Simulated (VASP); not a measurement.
# BaCa (Pm-3m) in VASP: further runs

BaCa is run at these levels: PBEsol; tasks: single point.

All numbers are computed with VASP 6.6.1; they aren't measurements. Logs are shortened: lines on timing, memory, paths and dates and some standing lists are left out, and cuts for length are marked.

## Step 1: The cell of the first run

It takes space group Pm-3m (No. 221, cubic). Conventional cell: a = 4.648 Å, b = 4.648 Å, c = 4.648 Å, α = 90.00°, β = 90.00°, γ = 90.00°. Ca (site symmetry m-3m) has 8 Ba at 4.03 Å and 6 Ca at 4.65 Å within 5.3 Å. Within 5.3 Å of Ba (site symmetry m-3m) lie 8 Ca at 4.03 Å and 6 Ba at 4.65 Å.

## Step 2: Single point, PBEsol

INCAR reads:

```
PREC = Accurate
ENCUT = 520
EDIFF = 1E-6
ISMEAR = 0
SIGMA = 0.05
LREAL = False
LASPH = True
NELM = 60
ALGO = Normal
ISIF = 2
LWAVE = False
LCHARG = True
GGA = PS
LELF = True
LVHAR = True
NBANDS = 17
```

KPOINTS reads:

```
regular mesh
0
Gamma
  5 5 5
```

POSCAR reads:

```
BaCa
1.0
    4.6477371274      0.0000000000      0.0000000000
    0.0000000000      4.6477371274      0.0000000000
    0.0000000000      0.0000000000      4.6477371274
Ca Ba
1 1
Direct
    0.0000000000      0.0000000000      0.0000000000
    0.5000000000      0.5000000000      0.5000000000
```

Potentials or basis: VASP PAW PBE potentials, release 64 (Ca_sv, Ba_sv).

Launch:

```console
cat potpaw_PBE.64/Ca_sv/POTCAR potpaw_PBE.64/Ba_sv/POTCAR > POTCAR
mpirun -np 1 vasp_std > vasp.out
```

OUTCAR:

```text
PREC = Accurate
   ENCUT = 520
   EDIFF = 1E-6
   ISMEAR = 0
   LREAL = False
   LASPH = True
   NELM = 60
   ISIF = 2
   GGA = PS

 ion  position               nearest neighbor table
   1  0.000  0.000  0.000-
   2  0.500  0.500  0.500-

  LATTYP: Found a simple cubic cell.
 ALAT       =     4.6477371274

  Lattice vectors:

 A1 = (   4.6477371274,   0.0000000000,   0.0000000000)
 A2 = (   0.0000000000,   4.6477371274,   0.0000000000)
 A3 = (   0.0000000000,   0.0000000000,   4.6477371274)

Analysis of symmetry for initial positions (statically):
=====================================================================
 Subroutine PRICEL returns:
 Original cell was already a primitive cell.

 Routine SETGRP: Setting up the symmetry group for a
 simple cubic supercell.

 Subroutine GETGRP returns: Found 48 space group operations
 (whereof 48 operations were pure point group operations)
 out of a pool of 48 trial point group operations.

The static configuration has the point symmetry O_h .

Analysis of symmetry for dynamics (positions and initial velocities):
=====================================================================
 Subroutine PRICEL returns:
 Original cell was already a primitive cell.

 Routine SETGRP: Setting up the symmetry group for a
 simple cubic supercell.

 Subroutine GETGRP returns: Found 48 space group operations
 (whereof 48 operations were pure point group operations)
 out of a pool of 48 trial point group operations.

The dynamic configuration has the point symmetry O_h .

 Subroutine INISYM returns: Found 48 space group operations
 (whereof 48 operations are pure point group operations),
 and found     1 'primitive' translations

----------------------------------------------------------------------------------------

                                     Primitive cell

  volume of cell :     100.3979

  direct lattice vectors                    reciprocal lattice vectors
     4.647737127  0.000000000  0.000000000     0.215158468  0.000000000  0.000000000
     0.000000000  4.647737127  0.000000000     0.000000000  0.215158468  0.000000000
     0.000000000  0.000000000  4.647737127     0.000000000  0.000000000  0.215158468

  length of vectors
     4.647737127  4.647737127  4.647737127     0.215158468  0.215158468  0.215158468

  position of ions in fractional coordinates (direct lattice)
     0.000000000  0.000000000  0.000000000
     0.500000000  0.500000000  0.500000000

  ion indices of the primitive-cell ions
   primitive index   ion index
                 1           1
                 2           2

----------------------------------------------------------------------------------------

 KPOINTS: regular mesh

Automatic generation of k-mesh.
 Grid dimensions read from file:
 generate k-points for:    5    5    5

 Generating k-lattice:

  Cartesian coordinates                     Fractional coordinates (reciprocal lattice)
     0.043031694  0.000000000  0.000000000     0.200000000  0.000000000  0.000000000
     0.000000000  0.043031694  0.000000000     0.000000000  0.200000000  0.000000000
     0.000000000  0.000000000  0.043031694     0.000000000  0.000000000  0.200000000

  Length of vectors
     0.043031694  0.043031694  0.043031694

  Shift w.r.t. Gamma in fractional coordinates (k-lattice)
     0.000000000  0.000000000  0.000000000

 Subroutine IBZKPT returns following result:
 ===========================================

 Found     10 irreducible k-points:

 Following reciprocal coordinates:
            Coordinates               Weight
  0.000000  0.000000  0.000000      1.000000
  0.200000  0.000000  0.000000      6.000000
  0.400000  0.000000  0.000000      6.000000
  0.200000  0.200000  0.000000     12.000000
  0.400000  0.200000  0.000000     24.000000
  0.400000  0.400000  0.000000     12.000000
  0.200000  0.200000  0.200000      8.000000
  0.400000  0.200000  0.200000     24.000000
  0.400000  0.400000  0.200000     24.000000
  0.400000  0.400000  0.400000      8.000000
   k-points           NKPTS =     10   k-points in BZ     NKDIM =     10   number of bands    NBANDS=     17
   number of dos      NEDOS =    301   number of ions     NIONS =      2
   total plane-waves  NPLWV =  46656
   dimension x,y,z NGX =    36 NGY =   36 NGZ =   36
   dimension x,y,z NGXF=    72 NGYF=   72 NGZF=   72
   ions per type =               1   1
   NGX,Y,Z   is equivalent  to a cutoff of  12.88, 12.88, 12.88 a.u.
   NGXF,Y,Z  is equivalent  to a cutoff of  25.75, 25.75, 25.75 a.u.
 SYSTEM =  unknown system
   PREC   = accura    normal or accurate (medium, high low for compatibility)
   ISTART =      0    job   : 0-new  1-cont  2-samecut
   ICHARG =      2    charge: 1-file 2-atom 10-const
   ISPIN  =      1    spin polarized calculation?
   LNONCOLLINEAR =      F non collinear calculations
   LSORBIT =      F    spin-orbit coupling
   LASPH  =      T    aspherical Exc in radial PAW
   ENCUT  =  520.0 eV  38.22 Ry    6.18 a.u.   8.64  8.64  8.64*2*pi/ulx,y,z
   NELM   =     60;   NELMIN=  2; NELMDL= -5     # of ELM steps
   EDIFF  = 0.1E-05   stopping-criterion for ELM
   LREAL  =      F    real-space projection
   EDIFFG = 0.1E-04   stopping-criterion for IOM
   NSW    =      0    number of steps for IOM
   IBRION =     -1    ionic relax: 0-MD 1-quasi-New 2-CG
   NFREE  =      0    steps in history (QN), initial steepest desc. (CG)
   ISIF   =      2    stress and relaxation
   ISYM   =      2    0-nonsym 1-usesym 2-fastsym
   POTIM  = 0.5000    time-step for ionic-motion
   TEBEG  =    0.0;   TEEND  =   0.0 temperature during run
   PSTRESS=    0.0 pullay stress
   NELECT =      20.0000    total number of electrons
   NUPDOWN=      -1.0000    fix difference up-down
   EMIN   =  10.00;   EMAX   =-10.00  energy-range for DOS
   EFERMI =   0.00;   METHOD = LEGACY
   ISMEAR =     0;   SIGMA  =   0.05  broadening in eV -4-tet -1-fermi 0-gaus
   EFERMI_NEDOS =   21; number of points for ismear=-14 and -15
   IALGO  =     38    algorithm
   IMIX   =      4    mixing-type and parameters
     AMIX     =   0.40;   BMIX     =  1.00
     AMIX_MAG =   1.60;   BMIX_MAG =  1.00
  volume/ion in A,a.u.               =      50.20       338.76
  Fermi-wavevector in a.u.,A,eV,Ry     =   0.956115  1.806795 12.437835  0.914155
  Thomas-Fermi vector in A             =   2.085013
   LORBIT       =      0    0 simple, 1 ext, 2 COOP (PROOUT), +10 PAW based schemes
   GGA     = PS    functional components
   LHFCALC =     F    Hartree Fock is set to
   AEXX    =    0.0000 exact exchange contribution
   IVDW    =     0    specifies the selected vdW correction
   LEPSILON=     F    determine dielectric tensor
   LRPA    =     F    only Hartree local field effects (RPA)
 non-spin polarized calculation
 Gauss-broadening in eV      SIGMA  =   0.05
  energy-cutoff  :      520.00
  volume of cell :      100.40
 maximum number of plane-waves:      2721
 NGX is ok and might be reduce to    36
   NGX = 17   NGY = 17   NGZ = 17

 number of electron      20.0000006 magnetization

 Free energy of the ion-electron system (eV)
  ---------------------------------------------------
  ext. energy  EPLUGINS =         0.00000000
  ---------------------------------------------------
  free energy    TOTEN  =        -4.23568505 eV

  energy without entropy =       -4.23094417  energy(sigma->0) =       -4.23331461

 E-fermi :   1.7543     XC(G=0):  -7.7900

 val. band max:        1.7417128902   @ k =   0.2000   0.0000   0.0000
 cond. band min:       1.8557784034   @ k =   0.2000   0.2000   0.0000
 fundamental gap:      0.1140655132
 Fermi energy:         1.7543235956

 k-point     1 :       0.0000    0.0000    0.0000
  band No.  band energies     occupation
      1     -40.2569      2.00000
      2     -26.6524      2.00000
      3     -21.3104      2.00000
      4     -21.3104      2.00000
      5     -21.3104      2.00000
      6     -11.7718      2.00000
[... 9 lines left out ...]
     16       5.1455      0.00000
     17       5.9835      0.00000

 k-point     2 :       0.2000    0.0000    0.0000
  band No.  band energies     occupation
      1     -40.2568      2.00000
      2     -26.6495      2.00000
      3     -21.3138      2.00000
      4     -21.3100      2.00000
      5     -21.3100      2.00000
      6     -11.8415      2.00000
[... 9 lines left out ...]
     16       4.8635      0.00000
     17       4.8715      0.00000

 k-point     3 :       0.4000    0.0000    0.0000
  band No.  band energies     occupation
      1     -40.2566      2.00000
      2     -26.6450      2.00000
      3     -21.3192      2.00000
      4     -21.3094      2.00000
      5     -21.3094      2.00000
      6     -11.9504      2.00000
[... 9 lines left out ...]
     16       4.1005      0.00000
     17       4.5616      0.00000

 k-point     4 :       0.2000    0.2000    0.0000
  band No.  band energies     occupation
      1     -40.2566      2.00000
      2     -26.6467      2.00000
      3     -21.3139      2.00000
      4     -21.3132      2.00000
      5     -21.3096      2.00000
      6     -11.8390      2.00000
[... 9 lines left out ...]
     16       4.5326      0.00000
     17       4.9098      0.00000

 k-point     5 :       0.4000    0.2000    0.0000
  band No.  band energies     occupation
      1     -40.2564      2.00000
      2     -26.6420      2.00000
      3     -21.3194      2.00000
      4     -21.3133      2.00000
      5     -21.3090      2.00000
      6     -11.9395      2.00000
[... 9 lines left out ...]
     16       4.4951      0.00000
     17       5.0920      0.00000

 k-point     6 :       0.4000    0.4000    0.0000
  band No.  band energies     occupation
      1     -40.2562      2.00000
      2     -26.6371      2.00000
      3     -21.3197      2.00000
      4     -21.3194      2.00000
      5     -21.3085      2.00000
      6     -11.9233      2.00000
[... 9 lines left out ...]
     16       5.0945      0.00000
     17       5.1436      0.00000

 k-point     7 :       0.2000    0.2000    0.2000
  band No.  band energies     occupation
      1     -40.2565      2.00000
      2     -26.6437      2.00000
      3     -21.3135      2.00000
      4     -21.3135      2.00000
      5     -21.3129      2.00000
      6     -11.8336      2.00000
[... 9 lines left out ...]
     16       5.0439      0.00000
     17       5.0539      0.00000

 k-point     8 :       0.4000    0.2000    0.2000
  band No.  band energies     occupation
      1     -40.2563      2.00000
      2     -26.6390      2.00000
      3     -21.3193      2.00000
      4     -21.3130      2.00000
      5     -21.3128      2.00000
      6     -11.9303      2.00000
[... 9 lines left out ...]
     16       4.8206      0.00000
     17       4.9202      0.00000

 k-point     9 :       0.4000    0.4000    0.2000
  band No.  band energies     occupation
      1     -40.2561      2.00000
      2     -26.6342      2.00000
      3     -21.3192      2.00000
      4     -21.3191      2.00000
      5     -21.3123      2.00000
      6     -11.9164      2.00000
[... 9 lines left out ...]
     16       5.0760      0.00000
     17       5.3902      0.00000

 k-point    10 :       0.4000    0.4000    0.4000
  band No.  band energies     occupation
      1     -40.2559      2.00000
      2     -26.6295      2.00000
      3     -21.3185      2.00000
      4     -21.3184      2.00000
      5     -21.3184      2.00000
      6     -11.9052      2.00000
[... 9 lines left out ...]
     16       5.0681      0.00000
     17       5.0681      0.00000

------------------------ aborting loop because EDIFF is reached ----------------------------------------

  FORCE on cell =-STRESS in cart. coord.  units (eV):
  Direction    XX          YY          ZZ          XY          YZ          ZX
  --------------------------------------------------------------------------------------
  -------------------------------------------------------------------------------------
  Total       -0.0011795     -0.0011795     -0.0011795     -0.0000000      0.0000000     -0.0000000
  in kB       -0.0188223     -0.0188223     -0.0188223     -0.0000000      0.0000000     -0.0000000
  external PRESSURE =      -0.0188223 kB  Pullay stress =       0.0000000 kB

 VOLUME and BASIS-vectors are now :
 -----------------------------------------------------------------------------
  energy-cutoff  :      520.00
  volume of cell :      100.40
      direct lattice vectors                 reciprocal lattice vectors
     4.647737127  0.000000000  0.000000000     0.215158468  0.000000000  0.000000000
     0.000000000  4.647737127  0.000000000     0.000000000  0.215158468  0.000000000
     0.000000000  0.000000000  4.647737127     0.000000000  0.000000000  0.215158468

 POSITION                                       TOTAL-FORCE (eV/Angst)
 -----------------------------------------------------------------------------------
      0.00000      0.00000      0.00000         0.000000      0.000000      0.000000
      2.32387      2.32387      2.32387         0.000000      0.000000      0.000000
 -----------------------------------------------------------------------------------
    total drift:                                0.000000      0.000000      0.000000

  FREE ENERGIE OF THE ION-ELECTRON SYSTEM (eV)
  ---------------------------------------------------
  free  energy   TOTEN  =        -4.2356850512 eV

  energy  without entropy=       -4.2309441664  energy(sigma->0) =       -4.23331461
```

Wall time 11 s (1 thread of Intel Xeon Platinum 8488C (Sapphire Rapids), shared host); peak memory 0.21 GiB.

Results:

```yaml
Free_energy: -4.2357 eV
Pressure: 0.0 GPa
Band_gap_on_the_k_mesh: zero (band 10 reaches 1.96 eV, above the bottom of band 11 at 1.51 eV)
```

Caveat: the PAW data sets were made with another functional, which shifts forces and pressure a little; spin-orbit coupling is left out, which moves the levels of the heavy elements.

## Step 3: Single point, PBEsol

This run uses another cell than the first one, of 49.70 Å³/atom, 0.990 times its volume.

INCAR reads:

```
SYSTEM = BaCa
PREC     = Accurate       ! precision mode
ENCUT    = 520            ! plane-wave cutoff, eV
EDIFF    = 1E-6           ! SCF threshold, eV
ISMEAR   = 0              ! smearing method
SIGMA    = 0.05           ! smearing width, eV
LREAL    = .FALSE.        ! projectors in reciprocal space
LASPH    = .TRUE.         ! aspherical terms in the spheres
NELM     = 80             ! most SCF steps
ALGO     = Normal         ! electronic algorithm
ISIF     = 2              ! what is computed and relaxed
LWAVE    = .FALSE.        ! write WAVECAR
LCHARG   = .FALSE.        ! write CHGCAR
GGA      = PS             ! functional
NBANDS   = 17             ! bands
```

KPOINTS reads:

```
Automatic mesh
0
G
  5 5 5
  0 0 0
```

POSCAR reads:

```
BaCa
1.0
    4.6321927399      0.0000000000      0.0000000000
    0.0000000000      4.6321927399      0.0000000000
    0.0000000000      0.0000000000      4.6321927399
Ca Ba
1 1
Direct
    0.0000000000      0.0000000000      0.0000000000
    0.5000000000      0.5000000000      0.5000000000
```

Potentials or basis: VASP PAW PBE potentials, release 64 (Ca_sv, Ba_sv).

Launch:

```console
cat potpaw_PBE.64/Ca_sv/POTCAR potpaw_PBE.64/Ba_sv/POTCAR > POTCAR
mpirun -np 1 vasp_std > vasp.out
```

It took 13 s on 1 thread of Intel Xeon Platinum 8488C (Sapphire Rapids), shared host; peak memory 0.2 GiB.

The run converged. Its results:

```yaml
Free_energy: -4.2352 eV
Pressure: 0.1 GPa
Band_gap_on_the_k_mesh: zero (band 10 reaches 1.99 eV, above the bottom of band 11 at 1.53 eV)
```

Levels at points of the mesh, in eV from the Fermi level:
```
           k point  band 7  band 8  band 9  band 10  band 11  band 12  band 13  band 14
(0.00, 0.00, 0.00)  -13.50  -13.50   -3.31    -0.25    -0.25     2.19     2.19     2.19
```

Caveat: the PAW data sets were made with another functional, which shifts forces and pressure a little; spin-orbit coupling is left out, which moves the levels of the heavy elements.

## Step 4: Single point, PBEsol

INCAR reads:

```
SYSTEM = BaCa
ALGO = Normal
EDIFF = 1E-7
ENCUT = 520
GGA = PS
ISIF = 2
ISMEAR = 0
LASPH = .TRUE.
LCHARG = .FALSE.
LREAL = .FALSE.
LWAVE = .FALSE.
NBANDS = 17
NELM = 80
PREC = Accurate
SIGMA = 0.05
```

KPOINTS reads:

```
k-points
0
G
  5 5 5
  0 0 0
```

POSCAR reads:

```
BaCa
1.0
    4.6477371274      0.0000000000      0.0000000000
    0.0000000000      4.6477371274      0.0000000000
    0.0000000000      0.0000000000      4.6477371274
Ca Ba
1 1
Direct
    0.0000000000      0.0000000000      0.0000000000
    0.5000000000      0.5000000000      0.5000000000
```

Launch:

```console
cat potpaw_PBE.64/Ca_sv/POTCAR potpaw_PBE.64/Ba_sv/POTCAR > POTCAR
mpirun -np 1 vasp_std > vasp.out
```

Wall time 15 s (1 thread of Intel Xeon Platinum 8488C (Sapphire Rapids), shared host); peak memory 0.2 GiB.

The run converged. Its results:

```
Free energy            : -4.2357 eV
Pressure               : 0.0 GPa
Band gap on the k mesh : zero (band 10 reaches 1.96 eV, above the bottom of band 11 at 1.51 eV)
```

Levels at points of the mesh, in eV from the Fermi level:
| k point | band 7 | band 8 | band 9 | band 10 | band 11 | band 12 | band 13 | band 14 |
| --- | --- | --- | --- | --- | --- | --- | --- | --- |
| (0.00, 0.00, 0.00) | -13.53 | -13.53 | -3.31 | -0.24 | -0.24 | 2.17 | 2.17 | 2.17 |

Caveat: the PAW data sets were made with another functional, which shifts forces and pressure a little; spin-orbit coupling is left out, which moves the levels of the heavy elements.
